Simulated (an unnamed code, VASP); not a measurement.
# NbC (NbC strained to the junction's net) in two plane-wave programs

Wanted: the spread between two codes on one cell, functional and k mesh. The cell is generated by rule, not measured, and may not be a known phase. The structure shown is the end of the unnamed-code relaxation below.

Calculated with the unnamed code; plane waves, with VASP 6.6.1 beside it; PBE.

## Step 1: Starting point

Symmetry: R-3m, No. 166, trigonal system. Conventional cell: a = 3.150 Å, b = 3.150 Å, c = 7.805 Å, α = 90.00°, β = 90.00°, γ = 120.00°. Nb has 6 C at 2.24 Å nearest. C has 6 Nb at 2.24 Å nearest. Farther neighbours are not listed.

## Step 2: unnamed code: relaxation, PBE

The unnamed code runs on its default PAW (the set named soft_2) files.

This run makes the geometry at which the two programs are then compared.

Contents of input.yaml:

```yaml
crystal:
  lattice:
    - [3.15, 0.0, 0.0]
    - [-1.575, 2.7279800219, 0.0]
    - [0.0, 0.0, 7.8490637951]
  atoms:
    - { symbol: Nb, position: [0.0, 0.0, 0.0] }
    - { symbol: C, position: [0.3333333333, 0.6666666667, 0.1666666667] }
    - { symbol: Nb, position: [0.6666666667, 0.3333333333, 0.3333333333] }
    - { symbol: C, position: [0.0, 0.0, 0.5] }
    - { symbol: Nb, position: [0.3333333333, 0.6666666667, 0.6666666667] }
    - { symbol: C, position: [0.6666666667, 0.3333333333, 0.8333333333] }
kpoints:
  mp_grid: { grid: [12, 12, 4] }
scf:
  occupations: { method: fermi_dirac, width: 0.1 }
  max_iter: 150
hamiltonian:
  xc: pbe
relax:
  f_tol: 0.01
  max_steps: 40
  cell: { fix: [a, b, angles] }
```

Run with:

```console
dft run input.yaml --threads 4 --pin off --max-ram 10240MiB --backend cpu --events-out ev --progress --plain --runs-dir out
```

Numbers of over 12 decimals in the logs are rounded to 6 here.

The log of the run:

```text
Engine: dft, x86_64-unknown-linux-gnu
Pseudopotentials: kind: paw
Pseudopotential: Nb, paw, valence charge 13, recommended cutoff 420 eV (normal), Nb.paw
Pseudopotential: C, paw, valence charge 4, recommended cutoff 420 eV (normal), C.paw
Functional definition: PBE
  parameter kappa = 0.804
  parameter beta = 0.066725
  exchange = pbe_x(kappa = kappa, mu = beta*pi^2/3)
  correlation = pbe_c(beta = beta)
Crystal: 6 atoms, lattice volume = 67.448 Å³
Basis set: ecut = 420 eV, 1299 PW (Γ), exchange–correlation on 48×48×108 points (8 copies of the dense FFT grid, shifted against one another)
Bands: 32, of which v1, the nominal top of the filled ones, is band 26 counted from 1 (25 counted from 0)
Symmetry: 36 space group operations
Space group: R-3m (ITA 166), of the structure as read, at distance tolerance 4.1e-5 Å
k-points: 69 of 576
Non-local potential: Nb, projectors of the file, l = 0: 3, l = 1: 2, l = 2: 2, l = 3: 1
Non-local potential: C, projectors of the file, l = 0: 2, l = 1: 2, l = 2: 1
PAW form: soft (Blöchl's): semilocal exchange-correlation on the pseudo side does not see the compensation charge
PAW one-centre angular grid: Nb, 590 points (default); XC on 64 Gauss nodes
PAW one-centre angular grid: C, 110 points (default); XC on 64 Gauss nodes
Initial density: superposition of atomic densities (neutral atoms: chi_scale 0, normalization atom), corrected by the library's trained network
Initial wavefunctions: pseudopotential atomic-orbital guess
Functional: x = pbe(κ = 0.804, μ = 0.219515), c = pbe(β = 0.066725)
SCF iter   1: F=—  HF=-14412.971420 eV  |F-HF|=—  |Δ(HF+E_count)|=         —  Δρ=4.26e-3  dr2=1.54e-2  ethr=1.77e-3  ⟨swp⟩=4.9  Hψ=8893  notcnv=0
preconditioner: auto → Kerker (q_TF=auto, 2.604 Å⁻¹)  [metal: Δε(μ)=0.022 eV  Ē_g=7.515 eV  σ=0.100 eV  W_gap=0.05  n_scr=24 (ndim 8)  ℏωp=23.5 eV  f_vac=0.000  D(μ)=2.30/eV (n_scr^D=24)]
SCF iter   2: F=—  HF=-14412.967216 eV  |F-HF|=—  |Δ(HF+E_count)|=   4.20e-3  Δρ=1.09e-3  dr2=5.09e-4  ethr=3.02e-5  ⟨swp⟩=2.2  Hψ=3431  notcnv=0
SCF iter   3: F=—  HF=-14412.967282 eV  |F-HF|=—  |Δ(HF+E_count)|=   6.62e-5  Δρ=5.15e-4  dr2=7.53e-5  ethr=9.98e-7  ⟨swp⟩=2.0  Hψ=2841  notcnv=0
SCF iter   4: F=—  HF=-14412.967377 eV  |F-HF|=—  |Δ(HF+E_count)|=   9.56e-5  Δρ=7.07e-5  dr2=2.40e-6  ethr=1.48e-7  ⟨swp⟩=2.9  Hψ=3823  notcnv=0
iter 5 did not close the SCF: its close was put off for the readings that it lacked (scf_convergence_deferred on its scf_iter line)
SCF iter   5: F=-14412.967378 eV  HF=-14412.967378 eV  |F-HF|=8.00e-9  |Δ(HF+E_count)|=   1.07e-6  Δρ=1.28e-5  dr2=4.97e-8  ethr=4.70e-9  ⟨swp⟩=2.0  Hψ=3086  notcnv=0
SCF iter   6: F=-14412.967378 eV  HF=-14412.967378 eV  |F-HF|=1.36e-9  |Δ(HF+E_count)|=   1.25e-8  Δρ=2.22e-6  dr2=3.50e-9  ethr=9.75e-11  ⟨swp⟩=1.6  Hψ=6608  notcnv=0
SCF 1 converged in 6 iterations: F = -14412.967378 eV  dr2 = 3.50e-9
  greatest PAW one-centre occupation: 0.998 electrons in one spin orbital (limit 2), on the Nb atom at site 4 (counted from 0), in its partial waves of l = 0
relax step   1: F+E_penalty+E_count = -14412.96737839 eV  Δ(F+E_penalty+E_count) = +0.000e0 eV  max|allowed force component| = 1.121e-25 eV/Å  Δτ_max = 0.0000 Å  P = +1.076 GPa  Ω = 67.448 Å³  fix = [a, b, alpha, beta, gamma]  reactions: a +3.118, b +3.118 GPa  (6 SCF iters, dr2 threshold 1.00e-7 eV, accepted)
[...]
relax step   2: F+E_penalty+E_count = -14412.96859201 eV  Δ(F+E_penalty+E_count) = -1.214e-3 eV  max|allowed force component| = 4.623e-26 eV/Å  Δτ_max = 0.0000 Å  P = +4.532 GPa  Ω = 66.704 Å³  energy of the carried Pulay correction = +1.081e-3 eV  fix = [a, b, alpha, beta, gamma]  reactions: a +5.297, b +5.297 GPa  (5 SCF iters, dr2 threshold 6.00e-7 eV, accepted)
[...]
relax step   3: F+E_penalty+E_count = -14412.97147225 eV  Δ(F+E_penalty+E_count) = -2.880e-3 eV  max|allowed force component| = 6.403e-26 eV/Å  Δτ_max = 0.0000 Å  P = +2.781 GPa  Ω = 67.076 Å³  energy of the carried Pulay correction = +5.396e-4 eV  fix = [a, b, alpha, beta, gamma]  reactions: a +4.189, b +4.189 GPa  (4 SCF iters, dr2 threshold 6.00e-7 eV, accepted)
[...]
relax step   4: F+E_penalty+E_count = -14412.97088255 eV  Δ(F+E_penalty+E_count) = +5.897e-4 eV  max|allowed force component| = 2.337e-26 eV/Å  Δτ_max = 0.0000 Å  P = +2.772 GPa  Ω = 67.076 Å³  fix = [a, b, alpha, beta, gamma]  reactions: a +4.185, b +4.185 GPa  stress off target by 5.39e-2 GPa on what of the cell is left free  SCF on the basis re-selected at this cell (its energy is not comparable with the rows above)  (5 SCF iters)
[...]
relax step   5: F+E_penalty+E_count = -14412.97089344 eV  Δ(F+E_penalty+E_count) = -1.088e-5 eV  max|allowed force component| = 2.509e-26 eV/Å  Δτ_max = 0.0000 Å  P = +2.802 GPa  Ω = 67.069 Å³  energy of the carried Pulay correction = +9.761e-6 eV  fix = [a, b, alpha, beta, gamma]  reactions: a +4.204, b +4.204 GPa  (3 SCF iters, dr2 threshold 7.26e-9 eV, accepted)
[...]
relax step   6: F+E_penalty+E_count = -14412.97088161 eV  Δ(F+E_penalty+E_count) = +1.183e-5 eV  max|allowed force component| = 1.678e-26 eV/Å  Δτ_max = 0.0000 Å  P = +2.803 GPa  Ω = 67.069 Å³  fix = [a, b, alpha, beta, gamma]  reactions: a +4.204, b +4.204 GPa  stress off target by 9.69e-4 GPa on what of the cell is left free  SCF on the basis re-selected at this cell (its energy is not comparable with the rows above)  (3 SCF iters)
basis re-selected at this cell: Δ(F+E_penalty+E_count) = +1.183e-5 eV, ΔP = +0.000 GPa vs the last step (what re-selecting the basis moved, of the pressure what is left beyond the Pulay correction that the steps carried, after the strain that the cell walked since its last selection, with what the two solves' SCF thresholds leave and, on support functions, any second-order correction that the steps lacked; it is no m [...]
SCF converged after 3 iterations
Free energy (F): -14412.970882 eV
Harris-Foulkes:  -14412.970882 eV  (|F-HF|=1.27e-11)
Internal energy: -14412.896697 eV  (E = F + TS)
E sigma→0 (E₀):  -14412.933789 eV
Entropy (-TS):   -0.074185 eV (-12.364 meV/atom)
Fermi energy:    18.778692 eV
--- Per-component energies (eV) ---
  E_band       = -100.149952
  E_kinetic    = 1453.836967
  E_local      = -2104.634202  (includes V_loc(G=0)·N_el)
  E_nonlocal   = 431.451994
  E_hartree    = 640.404936
  E_xc         = -675.666878
  E_vxc        = -824.181647  (∫ρ·V_xc dr)
  E_paw        = -9513.999545  (= ΣΔE_a)
  E_vpaw       = -337.432800  (= ΣTr[D̂ρ^β])
  E_aug_tail   = 0.000042  (compensation charges beyond the density's cutoff)
  E_ewald      = -4644.290011
  E_smearing   = -0.074185  (= −TS)
  E_closure    = -0.000000  (closes the sum)
  Σ components = -14412.970882   (vs F -14412.970882, Δ=0.00e0)
--- Forces (eV/Å), atoms counted from 1 ---
  atom   1  Nb     0.00000000     0.00000000     0.00000000
  atom   2  C     -0.00000000     0.00000000     0.00000000
  atom   3  Nb    -0.00000000     0.00000000    -0.00000000
  atom   4  C     -0.00000000     0.00000000     0.00000000
  atom   5  Nb     0.00000000     0.00000000     0.00000000
  atom   6  C     -0.00000000     0.00000000    -0.00000000
  max |Σ_I F_I| component: 3.99e-26 eV/Å
--- Stress (GPa, compression-positive) ---
        4.204255       0.000000       0.000000
        0.000000       4.204255      -0.000000
        0.000000      -0.000000      -0.000969
  P = ⅓ Tr σ = 2.8025 GPa (28.025 kbar)
--- Relaxed structure (4 steps of the walk, 4 accepted, 2 SCFs on fresh bases) ---
  F+E_penalty+E_count = -14412.97088161 eV   max|allowed force component| = 1.678e-26 eV/Å   (the final SCF, on the basis selected at the relaxed cell)
  cell:  # Å, volume = 67.0691 Å³
    - [3.150000, 0, 0]
    - [-1.575000, 2.727980, 0]
    - [0, 0, 7.804955]
  atoms:
    - { symbol: Nb, position: [0, 0, 0] }
    - { symbol: C, position: [0.333333, 0.666667, 0.166667] }
    - { symbol: Nb, position: [0.666667, 0.333333, 0.333333] }
    - { symbol: C, position: [0, 0, 0.500000] }
    - { symbol: Nb, position: [0.333333, 0.666667, 0.666667] }
    - { symbol: C, position: [0.666667, 0.333333, 0.833333] }
```

The job ended after 34 s (4 threads of Intel Xeon at 2.50GHz (Skylake/Cascade Lake), shared host; peak memory 0.48 GiB).

## Step 3: VASP: single point, PBE

The same cell, functional, mesh and smearing now go to VASP, with its own data sets.

Lines of VASP's logs that name or quote its potential files are left out.

Contents of INCAR:

```
PREC = Accurate
ENCUT = 520
EDIFF = 1E-7
ISMEAR = -1
SIGMA = 0.1
LREAL = F
LASPH = T
NELM = 60
ALGO = Normal
ISIF = 2
LWAVE = F
LCHARG = F
GGA = PE
NBANDS = 34
```

Contents of POSCAR:

```
NbC
1.0
    3.1500000000      0.0000000000      0.0000000000
   -1.5750000000      2.7279800219      0.0000000000
    0.0000000000      0.0000000000      7.8049552361
Nb C
3 3
Direct
    0.0000000000      0.0000000000      0.0000000000
    0.6666666667      0.3333333333      0.3333333333
    0.3333333333      0.6666666667      0.6666666667
    0.3333333333      0.6666666667      0.1666666667
    0.0000000000      0.0000000000      0.5000000000
    0.6666666667      0.3333333333      0.8333333333
```

Contents of KPOINTS:

```
regular mesh
0
Gamma
  12 12 4
```

PAW data sets: Nb_sv and C (PBE family, release 64).

Run with:

```console
mpirun -np 1 vasp_std > vasp.out
```

The log of the run:

```text
[banner, memory and clock lines left out]
POSCAR found type information on POSCAR NbC
 POSCAR found :  2 types and       6 ions
 LDA part: xc-table for (Slater+PW92), standard interpolation
 POSCAR, INCAR and KPOINTS ok, starting setup
 FFT: planning ... GRIDC
 FFT: planning ... GRID_SOFT
 FFT: planning ... GRID
 WAVECAR not read
 entering main loop
N       E                     dE             d eps       ncg     rms          rms(c)
DAV:   1     0.581358693866E+03    0.58136E+03   -0.27279E+04  4692   0.156E+03
DAV:   2    -0.232181454048E+02   -0.60458E+03   -0.58683E+03  5572   0.615E+02
DAV:   3    -0.703413004807E+02   -0.47123E+02   -0.46145E+02  8640   0.134E+02
DAV:   4    -0.728773325895E+02   -0.25360E+01   -0.25251E+01  7616   0.252E+01
DAV:   5    -0.729743802653E+02   -0.97048E-01   -0.96932E-01  7762   0.540E+00    0.225E+01
DAV:   6    -0.617877688306E+02    0.11187E+02   -0.64845E+01  6934   0.408E+01    0.672E+00
DAV:   7    -0.616440598359E+02    0.14371E+00   -0.42443E+00  7870   0.113E+01    0.379E+00
DAV:   8    -0.616587300011E+02   -0.14670E-01   -0.36709E-01  7078   0.297E+00    0.142E+00
DAV:   9    -0.616615107962E+02   -0.27808E-02   -0.77743E-02  8564   0.193E+00    0.535E-01
DAV:  10    -0.616604011442E+02    0.11097E-02   -0.12971E-02  7268   0.786E-01    0.181E-01
DAV:  11    -0.616605823051E+02   -0.18116E-03   -0.80890E-04  6714   0.269E-01    0.186E-02
DAV:  12    -0.616605759976E+02    0.63076E-05   -0.57390E-05  8422   0.574E-02    0.107E-02
DAV:  13    -0.616605756480E+02    0.34955E-06   -0.23243E-05  7934   0.368E-02    0.135E-02
DAV:  14    -0.616605744127E+02    0.12353E-05   -0.10318E-05  7558   0.250E-02    0.199E-03
DAV:  15    -0.616605745263E+02   -0.11358E-06   -0.32206E-07  5872   0.328E-03    0.464E-04
DAV:  16    -0.616605745005E+02    0.25769E-07   -0.19805E-08  4120   0.106E-03
   1 F= -.61660575E+02 E0= -.61623493E+02  d E =-.741625E-01
```

OUTCAR, selected parts (step 3):

```text
 ion  position               nearest neighbor table
   1  0.000  0.000  0.000-   4 2.24   6 2.24   4 2.24   6 2.24   6 2.24   4 2.24
   2  0.667  0.333  0.333-   4 2.24   4 2.24   4 2.24   5 2.24   5 2.24   5 2.24
   3  0.333  0.667  0.667-   6 2.24   6 2.24   6 2.24   5 2.24   5 2.24   5 2.24
   4  0.333  0.667  0.167-   2 2.24   2 2.24   2 2.24   1 2.24   1 2.24   1 2.24
   5  0.000  0.000  0.500-   2 2.24   3 2.24   3 2.24   2 2.24   2 2.24   3 2.24
   6  0.667  0.333  0.833-   3 2.24   3 2.24   3 2.24   1 2.24   1 2.24   1 2.24

   3 primitive cells build up your supercell.

   3 primitive cells build up your supercell.

----------------------------------------------------------------------------------------

  volume of cell :      22.3564

  direct lattice vectors                    reciprocal lattice vectors
     0.000000000 -1.818653348  2.601651745     0.000000000 -0.366571599  0.128123733
     1.575000000  0.909326674  2.601651746     0.317460317  0.183285800  0.128123733
    -1.575000000  0.909326674  2.601651745    -0.317460318  0.183285800  0.128123733

 Following reciprocal coordinates:
            Coordinates               Weight
  0.000000  0.000000  0.000000      1.000000
  0.083333  0.000000  0.000000      6.000000
  0.166667  0.000000  0.000000      6.000000
  0.250000  0.000000  0.000000      6.000000
  0.333333  0.000000  0.000000      6.000000
  0.416667  0.000000  0.000000      6.000000
  0.500000  0.000000  0.000000      3.000000
  0.083333  0.083333  0.000000      6.000000
[...]
32      15.8136      0.00000
     33      15.9314      0.00000
     34      17.6093      0.00000

 k-point    19 :       0.3333    0.3333    0.0000
  band No.  band energies     occupation
      1     -43.0735      2.00000
      2     -43.0735      2.00000
      3     -43.0735      2.00000
      4     -19.4698      2.00000
      5     -19.4698      2.00000
      6     -19.4698      2.00000
      7     -19.4359      2.00000
      8     -19.4359      2.00000
      9     -19.4359      2.00000
     10     -19.0913      2.00000
     11     -19.0913      2.00000
     12     -19.0913      2.00000
     13       1.5859      2.00000
     14       1.5859      2.00000
     15       1.5859      2.00000
     16       6.7490      2.00000
     17       6.7490      2.00000
     18       6.7490      2.00000
     19       8.2065      2.00000
     20       8.2065      2.00000
     21       8.2065      2.00000
     22       8.3715      2.00000
     23       8.3715      2.00000
     24       8.3715      2.00000
     25      13.3224      0.00110
     26      13.3224      0.00110
     27      13.3224      0.00110
     28      14.5153      0.00000
     29      14.5153      0.00000
     30      14.5153      0.00000
     31      15.9024      0.00000
     32      15.9024      0.00000
     33      15.9024      0.00000
     34      17.9433      0.00000

 k-point    20 :       0.0000    0.0000    0.2500
  band No.  band energies     occupation
      1     -43.2004      2.00000
      2     -43.1568      2.00000
      3     -43.1126      2.00000
      4     -19.6938      2.00000
      5     -19.3493      2.00000
      6     -18.9853      2.00000
      7     -18.9791      2.00000
      8     -18.9791      2.00000
      9     -18.9462      2.00000
     10     -18.9462      2.00000
     11     -18.9129      2.00000
     12     -18.9129      2.00000
     13      -0.7148      2.00000
     14       0.5168      2.00000
     15       2.2658      2.00000
     16       5.5274      2.00000
     17       7.6600      2.00000
     18       7.6600      2.00000
     19       7.8400      2.00000
     20       8.7985      2.00000
     21       8.7985      2.00000
     22      10.4223      2.00000
     23      10.8787      2.00000
     24      10.8787      2.00000
     25      11.7802      1.99927
     26      11.7802      1.99927
     27      12.6909      0.46721
     28      12.8142      0.16312
     29      12.8142      0.16312
     30      13.7218      0.00002
     31      14.2564      0.00000
     32      14.2564      0.00000
     33      14.3408      0.00000
     34      14.3412      0.00000

 k-point    21 :       0.0833    0.0000    0.2500
  band No.  band energies     occupation
      1     -43.1943      2.00000
      2     -43.1517      2.00000
      3     -43.1091      2.00000
      4     -19.6758      2.00000
      5     -19.3505      2.00000
      6     -19.0306      2.00000
      7     -19.0176      2.00000
      8     -18.9791      2.00000
      9     -18.9780      2.00000
     10     -18.9602      2.00000
     11     -18.9434      2.00000
     12     -18.9113      2.00000
     13      -0.5637      2.00000
     14       0.5895      2.00000
     15       2.2026      2.00000
     16       5.6000      2.00000
     17       7.5806      2.00000
     18       7.6541      2.00000
     19       7.8514      2.00000
     20       8.6753      2.00000
     21       9.1330      2.00000
     22      10.1388      2.00000
     23      10.3297      2.00000
     24      10.4177      2.00000
     25      11.5008      1.99996
     26      12.1159      1.97934
     27      12.2495      1.92356
     28      13.0825      0.01207
     29      13.4019      0.00050
     30      14.0678      0.00000
     31      14.1896      0.00000
     32      14.2038      0.00000
     33      14.3726      0.00000
     34      15.3445      0.00000

 [... further k-points ...]

------------------------ aborting loop because EDIFF is reached ----------------------------------------

  FORCE on cell =-STRESS in cart. coord.  units (eV):
  Direction    XX          YY          ZZ          XY          YZ          ZX
  --------------------------------------------------------------------------------------
  augment    60.71115    60.71116    60.58419     0.00001    -0.00000     0.00000
  -------------------------------------------------------------------------------------
  Total        1.5624508      1.5624508     -0.1982425      0.0000000      0.0000000      0.0000000
  in kB       37.3245667     37.3245667     -4.7357110      0.0000000      0.0000000      0.0000000
  external PRESSURE =      23.3044741 kB  Pullay stress =       0.0000000 kB

 VOLUME and BASIS-vectors are now :
 -----------------------------------------------------------------------------
  energy-cutoff  :      520.00
  volume of cell :       67.07
      direct lattice vectors                 reciprocal lattice vectors
     3.150000000  0.000000000  0.000000000     0.317460317  0.183285800  0.000000000
    -1.575000000  2.727980022  0.000000000     0.000000000  0.366571599  0.000000000
     0.000000000  0.000000000  7.804955236     0.000000000  0.000000000  0.128123733

 POSITION                                       TOTAL-FORCE (eV/Angst)
 -----------------------------------------------------------------------------------
      0.00000      0.00000      0.00000         0.000000     -0.000000     -0.000000
      1.57500      0.90933      2.60165        -0.000000     -0.000000     -0.000000
     -0.00000      1.81865      5.20330         0.000000      0.000000      0.000000
     -0.00000      1.81865      1.30083         0.000000     -0.000000     -0.000000
      0.00000      0.00000      3.90248         0.000000     -0.000000     -0.000000
      1.57500      0.90933      6.50413        -0.000000     -0.000000     -0.000000
 -----------------------------------------------------------------------------------
    total drift:                                0.000000     -0.000000     -0.000000

  FREE ENERGIE OF THE ION-ELECTRON SYSTEM (eV)
  ---------------------------------------------------
  free  energy   TOTEN  =       -61.6605745005 eV

  energy  without entropy=      -61.5864119683  energy(sigma->0) =      -61.62349323

[... 3 further parts left out ...]
```

The run ends at a pressure of 2.33 GPa.

## Step 4: Differences

Known differences besides the potentials themselves: the cutoff is 420 eV in the unnamed code and 520 eV in VASP; the unnamed code's pressure holds a Pulay correction, VASP's none. Total energies have different zeros and are not compared.

Compared:

```csv
quantity,unnamed code,VASP,difference
pressure (GPa),2.80,2.33,+0.47
```

## Step 5: Summary of results

```yaml
difference_in_pressure_single_point_pbe: 0.47 GPa
```

**Reading.** The difference in pressure is 0.47 GPa (single point, PBE), within the 1 GPa picked in this series as the mark of a large difference. 1 further pair of this series is not shown here. Such differences can come from data sets, numerical settings and the points named under the comparisons, not from the functional's error against experiment.

[Lines on the potential files, build, host, timing and source positions are cut from VASP's logs without a mark.]

[Logs are printed without paths, hosts, clocks, repeated set-up lines and the standing remarks that a program may print on its own settings, such as how far it seeks lower states.]

[Hosts, paths, dates, database ids (printed as entryN), source tags and the programs' standing remarks are cut or masked in the printed files.]

[VASP runs that did not converge can be left out without a line of their own.]
